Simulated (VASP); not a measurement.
# B10P11 in VASP: notebook, part 2 of 2

VASP 6.6.1. The steps go on from the part before.

## (4) Single point, PBE

The input, INCAR:

```
PREC = Accurate ; ENCUT = 420
EDIFF = 1E-6 ; ISMEAR = -1
SIGMA = 0.2482 ; LREAL = Auto
LASPH = True ; NELM = 120
ALGO = Normal ; ISIF = 2
LWAVE = False ; LCHARG = True
GGA = PE ; LELF = True
LVHAR = True ; NBANDS = 58
ISYM = -1 ; GGA_COMPAT = False
```

The input, KPOINTS:

```
explicit points
1
Reciprocal
  0.25000000   0.25000000   0.25000000 1
```

The input, POSCAR:

```
B10P11
1.0
    6.7375240000     -0.0512470000     -0.0676870000
   -0.0512470000      6.6043020000     -0.1135400000
   -0.0676870000     -0.1135400000      6.5427870000
B P
10 11
Direct
    0.2286937533      0.1229338740      0.3827863426
    0.3790672255      0.0175357083      0.5701519746
    0.6270800778      0.7905873813      1.0967223082
    0.6069054600      0.8279832986      0.6108919385
    0.3582464635      0.3167595000      0.2948154207
    0.2997334775      0.5840356661      0.3626164919
    0.5358093031      0.6968491358      0.3988596259
    0.9568189072      0.6646670387      0.5681764509
    0.3376333932      0.3733938374      0.5414300554
    0.0782608758      0.6658233236      0.3522254085
    0.8866105215      0.9084712419      0.6900326774
    0.0207355706      0.3924297869      0.1266795032
    0.5810742578      0.6074686428      0.8526868081
    0.6238205395      0.2216521110      0.1104769147
    0.8053408728      1.0024833921      1.0500419885
    0.3061247404      0.5381182487      0.7716967725
    0.6344415852      0.2374681317      0.5174830816
    0.2834588220     -0.0423105313      0.8648323015
    0.7676782268      0.6092885002      0.2909904376
    0.9090598034      0.3380068032      0.5465511598
    0.0720997812     -0.0964111048      0.2289329763
```

Potentials or basis: VASP PAW PBE potentials, release 64 (B, P).

Launch:

```bash
cat potpaw_PBE.64/B/POTCAR potpaw_PBE.64/P/POTCAR > POTCAR
mpirun -np 1 vasp_std > vasp.out
```

OUTCAR:

```text
PREC = Accurate
   ENCUT = 420
   EDIFF = 1E-6
   ISMEAR = -1
   LREAL = Auto
   LASPH = True
   NELM = 120
   ISIF = 2
   GGA = PE
   ISYM = -1

 ion  position               nearest neighbor table
   1  0.229  0.123  0.383-   5 1.66   2 1.74  21 2.01   9 2.04
   2  0.379  0.018  0.570-   1 1.74   4 2.02  18 2.09  17 2.27
   3  0.627  0.791  0.097-  15 1.87  13 1.99  19 2.01
   4  0.607  0.828  0.611-   7 1.67  11 2.00   2 2.02  13 2.20
   5  0.358  0.317  0.295-   9 1.65   1 1.66   6 1.86  14 2.26  17 2.42
   6  0.300  0.584  0.363-  10 1.60   7 1.75   5 1.86   9 1.87
   7  0.536  0.697  0.399-   4 1.67   6 1.75  19 1.82
   8  0.957  0.665  0.568-  10 1.65  11 1.84  20 2.18  19 2.21
   9  0.338  0.373  0.541-   5 1.65  16 1.85   6 1.87   1 2.04  17 2.21
  10  0.078  0.666  0.352-   6 1.60   8 1.65  21 1.79  19 2.15  12 2.32
  11  0.887  0.908  0.690-   8 1.84   4 2.00  15 2.49  18 2.90
  12  0.021  0.392  0.127-  10 2.32  19 2.48  14 2.89  20 2.90
  13  0.581  0.607  0.853-  16 1.96   3 1.99   4 2.20
  14  0.624  0.222  0.110-  15 1.94   5 2.26  17 2.66  12 2.89  19 2.93
  15  0.805  0.002  0.050-   3 1.87  14 1.94  21 2.24  11 2.49
[... 157 lines left out ...]
  band No.  band energies     occupation
      1      -9.2276      2.00000
      2      -8.3864      2.00000
      3      -7.9680      2.00000
      4      -7.3236      2.00000
      5      -6.6069      2.00000
      6      -6.0182      2.00000
[... 46 lines left out ...]
     53       8.4333      0.00004
     54       8.8529      0.00001
 [bands above 54 left out]

------------------------ aborting loop because EDIFF is reached ----------------------------------------

  FORCE on cell =-STRESS in cart. coord.  units (eV):
  Direction    XX          YY          ZZ          XY          YZ          ZX
  --------------------------------------------------------------------------------------
  -------------------------------------------------------------------------------------
  Total        7.5567268      9.3794366     -2.5986802      1.4756235      0.3475596     -0.0379575
  in kB       41.6059870     51.6415013    -14.3078689      8.1245194      1.9136008     -0.2089871
  external PRESSURE =      26.3132065 kB  Pullay stress =       0.0000000 kB

 VOLUME and BASIS-vectors are now :
 -----------------------------------------------------------------------------
  energy-cutoff  :      420.00
  volume of cell :      291.00
      direct lattice vectors                 reciprocal lattice vectors
     6.737524000 -0.051247000 -0.067687000     0.148447076  0.001178649  0.001556181
    -0.051247000  6.604302000 -0.113540000     0.001178649  0.151471001  0.002640740
    -0.067687000 -0.113540000  6.542787000     0.001556181  0.002640740  0.152901992

 POSITION                                       TOTAL-FORCE (eV/Angst)
 -----------------------------------------------------------------------------------
      1.50862      0.75671      2.47505         0.811525     -1.619104      0.362345
      2.51448      0.03165      3.70273         0.531600     -0.407916      1.210985
      4.17790      5.17816      0.50063        -0.722074     -1.425451      0.460133
      4.00526      5.36779      3.86185        -0.301400      0.438726      1.044400
      2.37751      2.04014      1.86870        -0.823375      0.879013     -1.135544
      1.96499      3.80062      2.28592         2.604307     -1.966651     -0.159325
[... 13 lines left out ...]
      6.07050      2.12366      3.47606         2.883759      1.467075      0.918225
      0.42397      5.93789      1.39039         1.264299      4.225323     -0.602798
 -----------------------------------------------------------------------------------
    total drift:                                0.000488     -0.002750     -0.000042

  FREE ENERGIE OF THE ION-ELECTRON SYSTEM (eV)
  ---------------------------------------------------
  free  energy   TOTEN  =      -109.7453624070 eV

  energy  without entropy=     -108.0419942312  energy(sigma->0) =     -108.89367832
```

Run time: 36 s. Hardware: 1 thread of AMD EPYC 7R43 (Zen 3), shared host; peak memory 0.27 GiB.

Results:

| Item | Value |
| --- | --- |
| Free energy | -109.7454 eV |
| Pressure | 2.6 GPa |
| Largest force | 5.234 eV/Å |
| Band gap on the k mesh | zero (an odd number of electrons rules out a gap without spin polarisation) |

Forces on the atoms (eV/Å):
```
B    0.812 -1.619  0.362
B    0.532 -0.408  1.211
B   -0.722 -1.425  0.460
B   -0.301  0.439  1.044
B   -0.823  0.879 -1.136
B    2.604 -1.967 -0.159
B   -1.937  1.363 -0.948
B    0.045 -2.622 -0.153
B    1.366 -1.111 -0.146
B   -1.361 -0.846 -0.465
P   -0.481  1.148  0.576
P    0.379  0.600  0.538
P    3.882  1.578  0.959
P   -3.326  3.853  1.221
P    2.407 -2.916 -0.962
P   -4.755  0.084  0.025
P   -4.531 -1.200 -0.485
P    0.947 -0.291 -1.223
P    1.115 -1.232 -1.035
P    2.884  1.467  0.918
P    1.264  4.225 -0.603
```

Caveat: the atoms stand as in a frame of molecular dynamics.

## (5) Summary

```tsv
cell	smearing	gap on the mesh (eV)	pressure (GPa)	largest force (eV/Å)
as given, atomic positions A	fermi-dirac 0.3447 eV	none	1.0	5.20
as given, atomic positions B	fermi-dirac 0.3447 eV	none	4.4	5.08
as given, atomic positions C	fermi-dirac 0.2482 eV	none	2.6	5.23
```

Alike in all rows: task single point; level PBE; potentials or basis VASP PAW PBE potentials, release 64 (B, P); no spin polarisation; k mesh 1 × 1 × 1, shifted; cutoff (eV) 420.

Caveats: the atoms stand as in a frame of molecular dynamics; so wide a smearing shifts energies and pressures (at least some runs).

Absolute energies hang on the potentials; compare differences alone.
